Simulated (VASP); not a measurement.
All values below come from PBE GGA, VASP's PBE PAW potentials (set 64) (plane waves; VASP).

The input files of a VASP run:

File KPOINTS:
```
Automatic mesh
0
Gamma
9 9 5
0 0 0
```

### INCAR
```
LMAXMIX = 4   # l cut-off of mixed one-centre charges
SYSTEM = MnAs
ALGO = Normal   # blocked Davidson
GGA = PE   # PBE
LCHARG = .FALSE.
ISIF = 2   # forces and stress, cell fixed
LORBIT = 10
ISMEAR = 1
NELM = 100
EDIFF = 1E-6
LASPH = .TRUE.
MAGMOM = 4*0
PREC = Accurate
ISPIN = 2   # spin-polarised
LWAVE = .FALSE.
LREAL = .FALSE.
ENCUT = 400   # plane-wave cut-off (eV)
SIGMA = 0.1
```

**POSCAR**
```
MnAs
1
    1.8104810000    -3.2532210000     0.0000000000
    1.8104810000     3.2532210000     0.0000000000
    0.0000000000     0.0000000000     5.6994760000
Mn As
2 2
Direct
  0.0000000000   0.0000000000   0.5000000000
  0.0000000000   0.0000000000   0.0000000000
  0.3333330000   0.6666670000   0.2500000000
  0.6925820000   0.3592480000   0.7500000000
```

POTCAR, in this order: Mn_pv As (PBE.64 set). Program: vasp_std.

Estimate the energy per atom (σ→0), cell moment, pressure, largest force, band gap (on the k-mesh).

* **energy per atom (σ→0)**: -6.663 eV/atom
* **cell moment**: 0.00 μB
* **band gap (on the k-mesh)**: none (metal, semimetal or under 0.01 eV)
* **pressure**: -190.6 kbar
* **largest force**: 0.474 eV/Å

OSZICAR:
```
...
DAV:  15    -0.266535647988E+02    0.14704E-04   -0.11020E-05  8012   0.235E-02    0.299E-02
DAV:  16    -0.266535263692E+02    0.38430E-04   -0.22725E-04 15166   0.625E-02    0.124E-02
DAV:  17    -0.266535509593E+02   -0.24590E-04   -0.10837E-05  9446   0.281E-02    0.807E-03
DAV:  18    -0.266535535440E+02   -0.25847E-05   -0.28940E-06  5616   0.987E-03    0.900E-03
DAV:  19    -0.266535479324E+02    0.56117E-05   -0.27956E-05  7564   0.259E-02    0.447E-03
DAV:  20    -0.266535501104E+02   -0.21781E-05   -0.34982E-06  5836   0.939E-03    0.210E-03
DAV:  21    -0.266535509186E+02   -0.80818E-06   -0.53287E-07  5448   0.793E-03
   1 F= -.26653551E+02 E0= -.26653673E+02  d E =0.365495E-03  mag=     0.0001
```

The compound is MnAs in the NiAs type structure. The cell was not relaxed at this level; it is strained away from hexagonal, and one As atom is displaced from its ideal site. MnAs is a ferromagnet, but the zero starting moments kept this run in a non-magnetic state, so the energy, pressure and forces are those of that state, not of the ground state. The run is one of a series of settings (MAGMOM = 0 0 0 0 against the base run), some of them coarse on purpose.
